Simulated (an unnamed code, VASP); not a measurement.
## SnGe: VASP beside the unnamed code

Wanted: the spread between two codes on one cell, functional and k mesh. The cell is taken from a series of runs on this material, whose earlier steps may have relaxed, scaled, displaced or heated it; both programs get it as it stands.

Method: plane waves, with VASP 6.6.1 beside it; PBEsol, in the unnamed code.

### Step 1. The starting structure

The cell holds 2 atoms: 1 Ge and 1 Sn. Cell: a = 4.300 Å, b = 4.267 Å, c = 25.300 Å, α = 90.0°, β = 90.0°, γ = 120.2°. Vacuum lies along c.

### Step 2. The unnamed code: zone-centre phonons, PBEsol, pair 1

The unnamed code runs on its PAW soft_1 files.

Second derivatives magnify differences that forces hide, and they need a tight electronic threshold.

Contents of input.yaml:

```yaml
crystal:
  lattice:
    - [4.2995433708, 0.0, 0.0]
    - [-2.1497716854, 3.686278646, 0.0]
    - [0.0, 0.0, 25.3]
  atoms:
    - { symbol: Ge, position: [0.3327852022, 0.6655704044, 0.4102198775] }
    - { symbol: Sn, position: [0.6672147978, 0.3344295956, 0.3802939565] }
  periodic: [true, true, false]
kpoints:
  mp_grid: { grid: [9, 9, 1] }
hamiltonian:
  xc: pbesol
  pseudopotentials: { kind: paw, paw: { folder: soft_1 }, xc_functional: pbe }
scf:
  occupations: { method: gaussian, width: 0.01 }
output:
  eigenvalues: true
phonons:
  method: dfpt
```

Started as:

```sh
> dft run input.yaml --threads 4 --pin off --max-ram 16384MiB --backend cpu --events-out ev --progress --plain --runs-dir out
```

Numbers of over 12 decimals in the logs are rounded to 6 here.

What it wrote:

```text
zone centre: on kpoints.mp_grid the ground state, and the responses unless they are solved on pairs of k-points, stand on 25 of the mesh's 81 k-points, reduced under 2 symmetry operations, with k and −k counted as one. Each operation leaves every solved displacement unchanged or reverses it
Engine: dft, aarch64-unknown-linux-gnu
Pseudopotentials: kind: paw
Pseudopotential: Ge, paw, valence charge 14, recommended cutoff 420 eV (normal), soft_1/Ge.paw
Pseudopotential: Sn, paw, valence charge 14, recommended cutoff 420 eV (normal), soft_1/Sn.paw
Functional definition: PBEsol
  exchange = pbesol_x
  correlation = pbesol_c
Crystal: 2 atoms, lattice volume = 400.988 Å³
Basis set: ecut = 420 eV, 7811 PW (Γ), exchange–correlation on 60×60×360 points (8 copies of the dense FFT grid, shifted against one another)
Bands: 18, of which v1, the nominal top of the filled ones, is band 14 counted from 1 (13 counted from 0)
Symmetry: 2 space group operations
k-points: 25 of 81 (time reversal used)
Non-local potential: Ge, projectors of the file, l = 0: 2, l = 1: 2, l = 2: 3, l = 3: 1
Non-local potential: Sn, projectors of the file, l = 0: 2, l = 1: 2, l = 2: 2, l = 3: 1
PAW form: soft (Blöchl's): semilocal exchange-correlation on the pseudo side does not see the compensation charge
PAW frozen core: Ge, regenerated for the run's functional, and the local potential with it (the file was generated under x = pbe(κ = 0.804, μ = 0.219515), c = pbe(β = 0.066725))
PAW frozen core: Sn, regenerated for the run's functional, and the local potential with it (the file was generated under x = pbe(κ = 0.804, μ = 0.219515), c = pbe(β = 0.066725))
PAW one-centre angular grid: Ge, 590 points (default); XC on 64 Gauss nodes
PAW one-centre angular grid: Sn, 590 points (default); XC on 64 Gauss nodes
Initial density: superposition of atomic densities (neutral atoms: chi_scale 0, normalization atom)
Initial wavefunctions: pseudopotential atomic-orbital guess
Functional: x = pbesol(κ = 0.804, μ = 0.123457), c = pbesol(β = 0.046)
iter 1 solved again at ethr=2.78e-3 eV; its pass at ethr=3.10e-3 eV (dr2=7.79e-1 eV) is discarded
SCF iter   1: F=—  HF=-10202.390334 eV  |F-HF|=—  |Δ(HF+E_count)|=         —  Δρ=1.04e-2  dr2=7.89e-1  ethr=2.78e-3  ⟨swp⟩=1.2  Hψ=4046  notcnv=0
preconditioner: auto → Resta (q_TF=auto, 1.751 Å⁻¹)  ε∞=1.4  [insulator: Δε(μ)=0.455 eV  Ē_g=8.166 eV  σ=0.010 eV  W_gap=1.00  n_scr=32 (ndim 8)  ℏωp=5.2 eV  f_vac=0.781  D(μ)=0.00/eV (n_scr^D=0)  ε∞_Penn≈1.4  vacuum switching on, ρ_ref=4.8e-3 e/Å³]
SCF iter   2: F=—  HF=-10202.237084 eV  |F-HF|=—  |Δ(HF+E_count)|=   1.53e-1  Δρ=5.44e-3  dr2=3.55e-1  ethr=2.78e-3  ⟨swp⟩=4.7  Hψ=1114  notcnv=0
preconditioner: auto → LDOS  [insulator: Δε(μ)=0.037 eV  Ē_g=7.930 eV  σ=0.010 eV  W_gap=0.99  n_scr=32 (ndim 8)  ℏωp=5.2 eV  f_vac=0.787  D(μ)=0.17/eV (n_scr^D=2)  ε∞_Penn≈1.4  β→1.0]
SCF iter   3: F=—  HF=-10202.206849 eV  |F-HF|=—  |Δ(HF+E_count)|=   3.02e-2  Δρ=2.88e-3  dr2=2.15e-1  ethr=1.27e-3  ⟨swp⟩=5.0  Hψ=1363  notcnv=0
SCF iter   4: F=—  HF=-10202.174782 eV  |F-HF|=—  |Δ(HF+E_count)|=   3.21e-2  Δρ=5.73e-4  dr2=2.58e-3  ethr=7.70e-4  ⟨swp⟩=4.0  Hψ=963  notcnv=0
SCF iter   5: F=—  HF=-10202.174134 eV  |F-HF|=—  |Δ(HF+E_count)|=   6.48e-4  Δρ=1.64e-4  dr2=7.52e-5  ethr=9.22e-6  ⟨swp⟩=5.3  Hψ=1290  notcnv=0
SCF iter   6: F=—  HF=-10202.174157 eV  |F-HF|=—  |Δ(HF+E_count)|=   2.28e-5  Δρ=5.37e-5  dr2=8.13e-6  ethr=2.69e-7  ⟨swp⟩=2.6  Hψ=962  notcnv=0
SCF iter   7: F=—  HF=-10202.174159 eV  |F-HF|=—  |Δ(HF+E_count)|=   2.38e-6  Δρ=8.65e-6  dr2=2.22e-7  ethr=2.90e-8  ⟨swp⟩=3.0  Hψ=948  notcnv=0
SCF iter   8: F=—  HF=-10202.174105 eV  |F-HF|=—  |Δ(HF+E_count)|=   5.35e-5  Δρ=2.18e-6  dr2=1.92e-8  ethr=7.93e-10  ⟨swp⟩=3.2  Hψ=1044  notcnv=0
SCF iter   9: F=—  HF=-10202.174105 eV  |F-HF|=—  |Δ(HF+E_count)|=   4.77e-8  Δρ=5.59e-7  dr2=9.20e-10  ethr=6.85e-11  ⟨swp⟩=2.8  Hψ=834  notcnv=0
SCF iter  10: F=—  HF=-10202.174105 eV  |F-HF|=—  |Δ(HF+E_count)|=   4.79e-9  Δρ=8.19e-8  dr2=2.66e-11  ethr=3.29e-12  ⟨swp⟩=3.0  Hψ=774  notcnv=0
SCF iter  11: F=-10202.174105 eV  HF=-10202.174105 eV  |F-HF|=9.82e-11  |Δ(HF+E_count)|=  2.91e-10  Δρ=2.28e-8  dr2=1.76e-12  ethr=1.00e-12  ⟨swp⟩=12.3  Hψ=3060  notcnv=0
SCF 1 converged in 11 iterations: F = -10202.174105 eV  dr2 = 1.76e-12
  greatest PAW one-centre occupation: 0.998 electrons in one spin orbital (limit 2), on the Ge atom at site 0 (counted from 0), in its partial waves of l = 2
DFPT response loops at Γ: preconditioner auto → none (the input reference at scf.mixing.eps_inf says where Resta's filter doesn't serve); β = 0.50; Broyden in place of MSR1
SCF converged after 11 iterations
Free energy (F): -10202.174105 eV
Harris-Foulkes:  -10202.174105 eV  (|F-HF|=9.82e-11)
Internal energy: -10202.174105 eV  (E = F + TS)
E sigma→0 (E₀):  -10202.174105 eV
Fermi energy:    -4.411948 eV
--- Per-component energies (eV) ---
  E_band       = -614.151528
  E_kinetic    = 259.702266
  E_local      = -28507.198075  (includes V_loc(G=0)·N_el)
  E_nonlocal   = 364.325081
  E_hartree    = 14011.860574
  E_xc         = -194.545233
  E_vxc        = -143.729294  (∫ρ·V_xc dr)
  E_paw        = -6265.883383  (= ΣΔE_a)
  E_vpaw       = -610.972989  (= ΣTr[D̂ρ^β])
  E_aug_tail   = 0.000310  (compensation charges beyond the density's cutoff)
  E_ewald      = 10128.361578
  E_core_change = 1.202777  (= ΣΔE_core)
  E_smearing   = -0.000000  (= −TS)
  E_closure    = -0.000000  (closes the sum)
  Σ components = -10202.174105   (vs F -10202.174105, Δ=0.00e0)
--- Band table (eV; the first three rows and the last of 25) ---
  k-point 0: bands = [... 10 lower, -14.8665, -7.7344, -4.7144, -4.6327, -3.9162, -2.1802, -0.7131, -0.6756]
  k-point 1: bands = [... 10 lower, -14.7420, -7.8460, -5.7714, -4.9729, -2.8579, -2.1222, -0.7954, -0.2584]
  k-point 2: bands = [... 10 lower, -14.3746, -8.6164, -6.3276, -5.4826, -2.6924, -2.1511, -0.2232, 0.3257]
  k-point 24: bands = [... 10 lower, -13.4848, -10.3368, -6.9591, -5.6586, -3.1337, -0.4721 (-0.4721°), -0.1628, 0.5645]
  ° read free of the cell's end (the report's vacuum.weakly_bound_levels)
--- Phonons (Γ-DFPT): 6 representative perturbations + reference, on 25 of 81 k-points (Σ response iterations 23) ---
  k mesh reduced under 2 symmetry operations, with k and −k counted as one. Each operation leaves every solved displacement unchanged or reverses it
  ASR residual: 7.056e-5 → 0.000e0 eV/Å²; symmetrization residual: 1.237e-5 eV/Å²
  ASR residual per site (eV/Å²): 1.91e-5 7.06e-5
  Γ frequencies (cm⁻¹): 0.00 0.00 0.00 143.72 238.33 239.20
  non-analytic LO–TO correction: not included (Born effective charges unavailable; polar crystals: no LO–TO splitting at Γ)
```

Elapsed: 37 s, on 4 threads of Arm Neoverse V1, shared host; peak memory 1.2 GiB.

In the SCF lines HF is the Harris–Foulkes energy and dr2 the Hartree energy of the density residual, in eV; the loop may stop once dr2 is under the threshold and the program's other checks hold. Hψ counts applications of the Hamiltonian.

(Part 1 of 3 ends here.)

[Lines on the potential files, build, host, timing and source positions are cut from VASP's logs without a mark.]

[Logs are printed without paths, hosts, clocks, repeated set-up lines and the standing remarks that a program may print on its own settings, such as how far it seeks lower states.]

[Hosts, paths, dates, database ids (printed as entryN), source tags and the programs' standing remarks are cut or masked in the printed files.]

[VASP runs that did not converge can be left out without a line of their own.]
